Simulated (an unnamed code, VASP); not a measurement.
# Cross-check of Be3CoN between VASP and the unnamed code, part 2 of 2

Wanted: the spread between two codes on one cell, functional and k mesh. The cell is taken from a series of runs on this material, whose earlier steps may have relaxed, scaled, displaced or heated it; both programs get it as it stands.

VASP 6.6.1 and the unnamed code.

So far: The starting structure; the unnamed code: relaxation of cell and atoms, PBE.

**3. VASP: relaxation of cell and atoms, PBE**

Level of this step: VASP Kohn-Sham DFT of a periodic cell, PBE, VASP PAW PBE potentials, recommended, spin-polarised from a ferromagnetic start (one magnetic atom a cell); plane waves and PAW (Co, N, Be) (VASP).

The same cell, functional, mesh and smearing now go to VASP, with its own data sets.

Lines of VASP's logs that name or quote its potential files are left out.

The input, INCAR:

```
PREC     = Accurate       # precision mode
ENCUT    = 600            # plane-wave cutoff, eV
EDIFF    = 1E-6           # SCF threshold, eV
ISMEAR   = -1             # smearing method
SIGMA    = 0.05           # smearing width, eV
LREAL    = False          # projectors in reciprocal space
LASPH    = True           # aspherical terms in the spheres
NELM     = 150            # most SCF steps
ALGO     = Normal         # electronic algorithm
ISIF     = 3              # what is computed and relaxed
LWAVE    = False          # write WAVECAR
LCHARG   = False          # write CHGCAR
ISPIN    = 2              # spin polarisation
MAGMOM   = 2 0 0 0 0      # initial moments
LORBIT   = 11             # projections on sites
LMAXMIX  = 4              # l up to which the mixer works
GGA      = PE             # functional
IBRION   = 2              # ionic algorithm
NSW      = 90             # ionic steps
EDIFFG   = -0.015         # ionic threshold
```

The input, POSCAR:

```
Be3CoN
1.0
    3.6100000000      0.0000000000      0.0000000000
    0.0000000000      3.6100000000      0.0000000000
    0.0000000000      0.0000000000      3.6100000000
Co N Be
1 1 3
Direct
    0.5000000000      0.5000000000      0.5000000000
    0.0000000000      0.0000000000      0.0000000000
    0.0000000000      0.0000000000      0.5000000000
    0.0000000000      0.5000000000      0.0000000000
    0.5000000000      0.0000000000      0.0000000000
```

The input, KPOINTS:

```
regular mesh
0
Gamma
  7 7 7
```

PAW data sets: Co, N and Be (PBE family, release 64).

Command:

```sh
> mpirun -np 1 vasp_std > vasp.out
```

Numbers of over 12 decimals in the logs are rounded to 6 here.

What it wrote:

```text
[banner, memory and clock lines left out]
POSCAR found type information on POSCAR CoN Be
 POSCAR found :  3 types and       5 ions
 LDA part: xc-table for (Slater+PW92), standard interpolation
 POSCAR, INCAR and KPOINTS ok, starting setup
 FFT: planning ... GRIDC
 FFT: planning ... GRID_SOFT
 FFT: planning ... GRID
 WAVECAR not read
 entering main loop
N       E                     dE             d eps       ncg     rms          rms(c)
DAV:   1     0.897732379091E+02    0.89773E+02   -0.98943E+03  1200   0.151E+03
DAV:   2    -0.186159643593E+02   -0.10839E+03   -0.10269E+03  1265   0.272E+02
DAV:   3    -0.316930925183E+02   -0.13077E+02   -0.12481E+02  1693   0.959E+01
DAV:   4    -0.321424496404E+02   -0.44936E+00   -0.44635E+00  1319   0.202E+01
DAV:   5    -0.321541688013E+02   -0.11719E-01   -0.11716E-01  1685   0.308E+00    0.218E+01
DAV:   6    -0.579483305728E+02   -0.25794E+02   -0.21498E+02  1318   0.212E+02    0.576E+01
DAV:   7    -0.295187984976E+02    0.28430E+02   -0.48452E+01  1389   0.106E+02    0.168E+01
DAV:   8    -0.263189890918E+02    0.31998E+01   -0.10164E+01  1546   0.513E+01    0.433E+00
DAV:   9    -0.264662213985E+02   -0.14723E+00   -0.84174E-01  1406   0.923E+00    0.376E+00
DAV:  10    -0.264141235385E+02    0.52098E-01   -0.13037E-01  1782   0.348E+00    0.136E+00
DAV:  11    -0.264041063785E+02    0.10017E-01   -0.65787E-02  1849   0.295E+00    0.488E-01
DAV:  12    -0.264069857781E+02   -0.28794E-02   -0.75512E-03  1501   0.825E-01    0.501E-01
DAV:  13    -0.264077911338E+02   -0.80536E-03   -0.17950E-03  1853   0.471E-01    0.386E-01
DAV:  14    -0.264088098390E+02   -0.10187E-02   -0.10004E-02  1767   0.113E+00    0.127E-01
DAV:  15    -0.264088532259E+02   -0.43387E-04   -0.12467E-03  1802   0.367E-01    0.485E-02
DAV:  16    -0.264088632894E+02   -0.10063E-04   -0.61628E-05  1327   0.709E-02    0.303E-02
DAV:  17    -0.264088625499E+02    0.73947E-06   -0.16042E-05  1755   0.461E-02    0.100E-02
DAV:  18    -0.264088628296E+02   -0.27968E-06   -0.31078E-06   964   0.220E-02
   1 F= -.26408863E+02 E0= -.26398269E+02  d E =-.264089E+02  mag=     0.7003
       N       E                     dE             d eps       ncg     rms          rms(c)
DAV:   1    -0.321942572701E+02   -0.57854E+01   -0.55608E+01  1221   0.107E+02    0.224E+01
DAV:   2    -0.518859945311E+02   -0.19692E+02   -0.17661E+02  1374   0.212E+02    0.474E+01
DAV:   3    -0.280092714637E+02    0.23877E+02   -0.42644E+01  1389   0.118E+02    0.120E+01
DAV:   4    -0.267749467482E+02    0.12343E+01   -0.87664E+00  1687   0.403E+01    0.474E+00
DAV:   5    -0.268235463751E+02   -0.48600E-01   -0.85667E-01  1597   0.124E+01    0.385E+00
DAV:   6    -0.267799228017E+02    0.43624E-01   -0.67262E-02  1700   0.333E+00    0.230E+00
DAV:   7    -0.267589598915E+02    0.20963E-01   -0.32298E-02  1836   0.206E+00    0.967E-01
DAV:   8    -0.267546740987E+02    0.42858E-02   -0.90760E-03  1741   0.102E+00    0.499E-01
DAV:   9    -0.267535297596E+02    0.11443E-02   -0.19161E-03  1704   0.584E-01    0.268E-01
DAV:  10    -0.267533029187E+02    0.22684E-03   -0.39260E-04  1754   0.255E-01    0.129E-01
DAV:  11    -0.267532526579E+02    0.50261E-04   -0.11834E-04  1783   0.134E-01    0.535E-02
DAV:  12    -0.267532389017E+02    0.13756E-04   -0.70904E-05  1728   0.104E-01    0.166E-02
DAV:  13    -0.267532399468E+02   -0.10451E-05   -0.34773E-06  1028   0.157E-02    0.156E-02
DAV:  14    -0.267532439335E+02   -0.39867E-05   -0.35642E-05  1705   0.561E-02    0.869E-03
DAV:  15    -0.267532452152E+02   -0.12817E-05   -0.95894E-06  1417   0.256E-02    0.687E-03
DAV:  16    -0.267532454306E+02   -0.21548E-06   -0.30141E-06   831   0.156E-02
   2 F= -.26753245E+02 E0= -.26747007E+02  d E =-.344383E+00  mag=     0.1905
       N       E                     dE             d eps       ncg     rms          rms(c)
DAV:   1    -0.267584964095E+02   -0.52512E-02   -0.46845E-02  1200   0.324E+00    0.702E-01
DAV:   2    -0.268010318148E+02   -0.42535E-01   -0.29388E-01  1619   0.735E+00    0.218E+00
DAV:   3    -0.267533243867E+02    0.47707E-01   -0.17775E-01  1538   0.591E+00    0.975E-02
DAV:   4    -0.267535942378E+02   -0.26985E-03   -0.34650E-03  1200   0.486E-01    0.858E-02
DAV:   5    -0.267535251563E+02    0.69082E-04   -0.31788E-04  1928   0.169E-01    0.262E-02
DAV:   6    -0.267535185437E+02    0.66126E-05   -0.35572E-05  1428   0.595E-02    0.136E-02
DAV:   7    -0.267535185387E+02    0.49849E-08   -0.10172E-05  1584   0.289E-02    0.886E-03
DAV:   8    -0.267535194904E+02   -0.95167E-06   -0.37458E-06   820   0.197E-02
   3 F= -.26753519E+02 E0= -.26747243E+02  d E =-.344657E+00  mag=     0.1951
[... lines that VASP prints between these steps are left out, but for these:]
 reached required accuracy - stopping structural energy minimisation
```

Parts of OUTCAR (step 3):

```text
 ion  position               nearest neighbor table
   1  0.500  0.500  0.500-   3 2.55   4 2.55   5 2.55   4 2.55   5 2.55   3 2.55   5 2.55   5 2.55
                             3 2.55   4 2.55   4 2.55   3 2.55
   2  0.000  0.000  0.000-   3 1.80   4 1.80   5 1.80   3 1.80   4 1.80   5 1.80
   3  0.000  0.000  0.500-   2 1.80   2 1.80   1 2.55   1 2.55   1 2.55   1 2.55
   4  0.000  0.500  0.000-   2 1.80   2 1.80   1 2.55   1 2.55   1 2.55   1 2.55
   5  0.500  0.000  0.000-   2 1.80   2 1.80   1 2.55   1 2.55   1 2.55   1 2.55

The overall configuration has the point symmetry O_h .

----------------------------------------------------------------------------------------

  volume of cell :      47.0459

  direct lattice vectors                    reciprocal lattice vectors
     3.610000000  0.000000000  0.000000000     0.277008310  0.000000000  0.000000000
     0.000000000  3.610000000  0.000000000     0.000000000  0.277008310  0.000000000
     0.000000000  0.000000000  3.610000000     0.000000000  0.000000000  0.277008310

 Following reciprocal coordinates:
            Coordinates               Weight
  0.000000  0.000000  0.000000      1.000000
  0.142857  0.000000  0.000000      6.000000
  0.285714  0.000000  0.000000      6.000000
  0.428571  0.000000  0.000000      6.000000
  0.142857  0.142857  0.000000     12.000000
[...]
10       7.7024      0.90561
     11       8.7198      0.00000
     12      10.1620      0.00000
     13      12.1410      0.00000
     14      14.3331      0.00000
     15      14.3772      0.00000

 k-point    10 :       0.4286    0.4286    0.0000
  band No.  band energies     occupation
      1      -8.9229      1.00000
      2       0.0041      1.00000
      3       0.2480      1.00000
      4       1.9666      1.00000
      5       3.3037      1.00000
      6       6.3581      1.00000
      7       6.4196      1.00000
      8       6.4982      1.00000
      9       7.6673      0.95083
     10       7.8604      0.28897
     11       9.4208      0.00000
     12       9.6363      0.00000
     13      13.3199      0.00000
     14      13.8067      0.00000
     15      13.9733      0.00000

 k-point    11 :       0.1429    0.1429    0.1429
  band No.  band energies     occupation
      1      -9.1133      1.00000
      2      -0.0529      1.00000
      3       0.9182      1.00000
      4       0.9182      1.00000
      5       4.7788      1.00000
      6       6.1336      1.00000
      7       6.1337      1.00000
      8       7.1255      1.00000
      9       7.1255      1.00000
     10       7.3276      0.99994
     11      10.9849      0.00000
     12      10.9850      0.00000
     13      11.1121      0.00000
     14      14.5707      0.00000
     15      14.5707      0.00000

 k-point    12 :       0.2857    0.1429    0.1429
  band No.  band energies     occupation
      1      -9.0356      1.00000
      2      -0.5222      1.00000
      3       0.9081      1.00000
      4       1.1297      1.00000
      5       5.6375      1.00000
      6       5.8840      1.00000
      7       6.4767      1.00000
      8       7.0976      1.00000
      9       7.1662      1.00000
     10       7.1822      1.00000
     11       9.5947      0.00000
     12      10.1903      0.00000
     13      11.5473      0.00000
     14      14.5080      0.00000
     15      14.5585      0.00000

------------------------ aborting loop because EDIFF is reached ----------------------------------------

  FORCE on cell =-STRESS in cart. coord.  units (eV):
  Direction    XX          YY          ZZ          XY          YZ          ZX
  --------------------------------------------------------------------------------------
  augment   156.02092   156.02092   156.02092    -0.00000    -0.00000    -0.00000
  -------------------------------------------------------------------------------------
  Total       -0.0366164     -0.0366164     -0.0366164      0.0000000      0.0000000     -0.0000000
  in kB       -1.4292664     -1.4292664     -1.4292664      0.0000000      0.0000000     -0.0000000
  external PRESSURE =      -1.4292664 kB  Pullay stress =       0.0000000 kB

 VOLUME and BASIS-vectors are now :
 -----------------------------------------------------------------------------
  energy-cutoff  :      600.00
  volume of cell :       41.05
      direct lattice vectors                 reciprocal lattice vectors
     3.449511314 -0.000000000  0.000000000     0.289896136 -0.000000000 -0.000000000
     0.000000000  3.449511314 -0.000000000     0.000000000  0.289896136 -0.000000000
     0.000000000  0.000000000  3.449511314    -0.000000000  0.000000000  0.289896136

 POSITION                                       TOTAL-FORCE (eV/Angst)
 -----------------------------------------------------------------------------------
      1.72476      1.72476      1.72476         0.000000      0.000000      0.000000
      0.00000      0.00000      0.00000        -0.000000     -0.000000      0.000000
      0.00000      0.00000      1.72476        -0.000000     -0.000000      0.000000
      0.00000      1.72476     -0.00000        -0.000000     -0.000000      0.000000
      1.72476     -0.00000      0.00000        -0.000000     -0.000000      0.000000
 -----------------------------------------------------------------------------------
    total drift:                                0.000000      0.000000      0.000000

  FREE ENERGIE OF THE ION-ELECTRON SYSTEM (eV)
  ---------------------------------------------------
  free  energy   TOTEN  =       -26.7535194904 eV

  energy  without entropy=      -26.7409660336  energy(sigma->0) =      -26.74724276

 reached required accuracy - stopping structural energy minimisation

 total charge
# of ion       s       p       d       tot
------------------------------------------
    1        0.490   0.314   7.508   8.312
    2        1.277   2.569   0.000   3.846
    3        0.392   0.704   0.000   1.096
    4        0.392   0.704   0.000   1.096
    5        0.392   0.704   0.000   1.096
--------------------------------------------------
tot          2.944   4.994   7.508  15.446

 magnetization (x)
# of ion       s       p       d       tot
------------------------------------------
    1        0.010  -0.014   0.339   0.335
    2       -0.005  -0.033   0.000  -0.037
    3       -0.003  -0.011   0.000  -0.014
    4       -0.003  -0.011   0.000  -0.014
    5       -0.003  -0.011   0.000  -0.014
--------------------------------------------------
tot         -0.005  -0.079   0.339   0.255

[... 8 further parts left out ...]
```

**4. Comparison**

Known differences besides the potentials themselves: the data sets hold 28 valence electrons in the unnamed code (on its PAW soft_1 files) and 20 in VASP; the cutoff is 420 eV in the unnamed code and 600 eV in VASP; the unnamed code adds a Pulay correction to the stress that steers its cell, VASP none; site moments are counted in spheres of each program's own size. Total energies have different zeros and are not compared.

Compared:

| quantity | unnamed code | VASP | difference |
| --- | --- | --- | --- |
| volume (Å³) | 41.03 | 41.05 | -0.04 % |
| edge a after relaxation, in the typed setting (Å) | 3.449 | 3.450 | -0.01 % |
| total moment (μB) | 0.20 | 0.20 | +0.01 |
| moment on Co1 (μB) | 0.35 | 0.34 | +0.02 |

**5. Results**

* difference in volume (relaxation of cell and atoms, PBE): -0.043 %

In words: The difference in volume is -0.043 % (relaxation of cell and atoms, PBE), within the 1.2 % picked in this series as the mark of a large difference, as far as the stopping tolerances let one tell. The data sets hold unlike numbers of valence electrons (28 in the unnamed code and 20 in VASP), so part of the differences may come from the potentials. How closely two codes agree says nothing of how well the functional describes the real material.

[Lines on the potential files, build, host, timing and source positions are cut from VASP's logs without a mark.]

[Logs are printed without paths, hosts, clocks, repeated set-up lines and the standing remarks that a program may print on its own settings, such as how far it seeks lower states.]

[Hosts, paths, dates, database ids (printed as entryN), source tags and the programs' standing remarks are cut or masked in the printed files.]

[VASP runs that did not converge can be left out without a line of their own.]
